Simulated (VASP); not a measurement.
Consider the following.

```
CELL_PARAMETERS angstrom
      7.14656     0.00000     0.00000
      0.00000     7.14656     0.00000
      0.00000     0.00000     7.14656
ATOMIC_POSITIONS crystal
  C  0.50000 0.00000 0.00000
  C  0.63139 0.12832 0.12943
  C  0.74441 0.25601 0.00153
  C  0.87635 0.36928 0.12283
  C  0.75228 0.99918 0.25072
  C  0.87786 0.12625 0.36869
  C  0.00000 0.00000 0.00000
  C  0.12500 0.12500 0.12500
  C  0.25000 0.25000 0.00000
  C  0.37794 0.37024 0.12936
  C  0.49348 0.50049 0.99532
  C  0.62231 0.61862 0.12134
  C  0.75000 0.75000 0.00000
  C  0.87500 0.87500 0.12500
  C  0.25000 0.00000 0.25000
  C  0.37502 0.12357 0.37820
  C  0.50509 0.24336 0.24706
  C  0.75405 0.49940 0.24309
  C  0.87387 0.62263 0.37646
  C  0.49754 0.00675 0.50124
  C  0.61983 0.12529 0.62301
  C  0.74320 0.24434 0.50398
  C  0.87398 0.37077 0.62674
  C  0.75000 0.00000 0.75000
  C  0.87500 0.12500 0.87500
  C  0.00000 0.50000 0.00000
  C  0.12500 0.62500 0.12500
  C  0.25000 0.75000 0.00000
  C  0.37500 0.87500 0.12500
  C  0.00000 0.25000 0.25000
  C  0.12500 0.37500 0.37500
  C  0.25330 0.50442 0.24825
  C  0.37927 0.63032 0.37622
  C  0.50218 0.74706 0.24843
  C  0.62500 0.87500 0.37500
  C  0.00000 0.00000 0.50000
  C  0.12500 0.12500 0.62500
  C  0.24611 0.25044 0.50463
  C  0.37646 0.37059 0.62334
  C  0.62866 0.62187 0.61862
  C  0.75620 0.75023 0.50338
  C  0.87500 0.87500 0.62500
  C  0.25000 0.00000 0.75000
  C  0.37500 0.12500 0.87500
  C  0.50634 0.25514 0.74588
  C  0.62500 0.37500 0.87500
  C  0.74361 0.49309 0.75012
  C  0.87500 0.62500 0.87500
  C  0.00000 0.75000 0.25000
  C  0.12500 0.87500 0.37500
  C  0.00000 0.50000 0.50000
  C  0.12500 0.62500 0.62500
  C  0.25000 0.75000 0.50000
  C  0.37500 0.87500 0.62500
  C  0.00000 0.25000 0.75000
  C  0.12500 0.37500 0.87500
  C  0.25000 0.50000 0.75000
  C  0.37500 0.62500 0.87500
  C  0.50000 0.75000 0.75000
  C  0.62500 0.87500 0.87500
  C  0.00000 0.75000 0.75000
  C  0.12500 0.87500 0.87500
  Ge 0.49696 0.50285 0.49655
```

These are PBE GGA, VASP's PBE PAW potentials (set 64) (plane waves; VASP) values and carry that method's errors. Run with PREC = Normal, LREAL = Auto, ISYM = 0, EDIFF = 1E-5, 400 eV cut-off, 1×1×1 Γ-centred mesh, Gaussian smearing of 0.050 eV, potentials C Ge. Starting moments (MAGMOM): 63*0.0317. The cell's moment is fixed (NUPDOWN = 2).

The supercell is sampled at Γ alone, which is coarse: total energies, pressure and levels can be off, energies of defects by several tenths of an eV.

### Question
The ions are relaxed. Which structure does the run end with?

### Answer

```
CELL_PARAMETERS angstrom
      7.14656     0.00000     0.00000
      0.00000     7.14656     0.00000
      0.00000     0.00000     7.14656
ATOMIC_POSITIONS crystal
  C  0.49831 0.00015 0.00023
  C  0.62087 0.12921 0.12928
  C  0.74702 0.25280 0.00371
  C  0.87061 0.37892 0.12929
  C  0.74702 0.00367 0.25283
  C  0.87059 0.12922 0.37897
  C  0.99848 0.00134 0.00139
  C  0.12122 0.12654 0.12660
  C  0.24605 0.24942 0.99886
  C  0.36877 0.37460 0.12198
  C  0.49936 0.50046 0.99966
  C  0.62520 0.63106 0.12199
  C  0.75039 0.75376 0.99887
  C  0.87325 0.87858 0.12660
  C  0.24605 0.99882 0.24948
  C  0.36877 0.12190 0.37466
  C  0.48210 0.24459 0.24464
  C  0.75520 0.51771 0.24467
  C  0.87789 0.63103 0.37469
  C  0.49938 0.99960 0.50052
  C  0.62520 0.12190 0.63112
  C  0.75520 0.24462 0.51777
  C  0.87791 0.37463 0.63109
  C  0.75039 0.99883 0.75383
  C  0.87329 0.12654 0.87865
  C  0.99965 0.50149 0.00022
  C  0.12229 0.62694 0.12269
  C  0.24998 0.74983 0.99781
  C  0.37286 0.87751 0.12268
  C  0.99616 0.25279 0.25285
  C  0.12299 0.37593 0.37599
  C  0.24530 0.50177 0.24537
  C  0.36806 0.63177 0.35864
  C  0.49804 0.75451 0.24537
  C  0.62388 0.87684 0.37599
  C  0.99964 0.00017 0.50158
  C  0.12230 0.12263 0.62699
  C  0.24530 0.24531 0.50182
  C  0.36809 0.35857 0.63179
  C  0.64124 0.63175 0.63180
  C  0.75452 0.75452 0.50184
  C  0.87719 0.87753 0.62701
  C  0.24999 0.99777 0.74987
  C  0.37288 0.12260 0.87758
  C  0.49807 0.24530 0.75457
  C  0.62388 0.37594 0.87691
  C  0.75451 0.50176 0.75458
  C  0.87719 0.62693 0.87760
  C  0.00097 0.75374 0.24949
  C  0.12365 0.87614 0.37497
  C  0.00021 0.50045 0.50052
  C  0.12712 0.62352 0.62359
  C  0.25269 0.74710 0.49745
  C  0.37629 0.87270 0.62357
  C  0.00100 0.24945 0.75381
  C  0.12368 0.37492 0.87623
  C  0.25269 0.49738 0.74720
  C  0.37629 0.62354 0.87277
  C  0.50243 0.74712 0.74719
  C  0.62490 0.87615 0.87623
  C  0.00204 0.74983 0.74991
  C  0.12478 0.87505 0.87512
  Ge 0.56146 0.43836 0.43844
``` The cell ends with 2.00 μB, on the first 30 sites 0.02 0.00 0.01 0.00 0.01 0.00 0.01 0.00 0.02 0.01 0.00 0.01 0.02 0.00 0.02 0.01 0.15 0.15 0.01 0.00 0.01 0.15 0.01 0.02 0.00 0.02 0.02 0.00 0.02 0.01 μB.

### Question
How much energy does the relaxation gain?

### Answer
The energy (σ→0) changes by -173.7 meV/atom, in 20 ionic steps.

The cell is a supercell with a defect, built from C (diamond): Ge_C-vac_C.
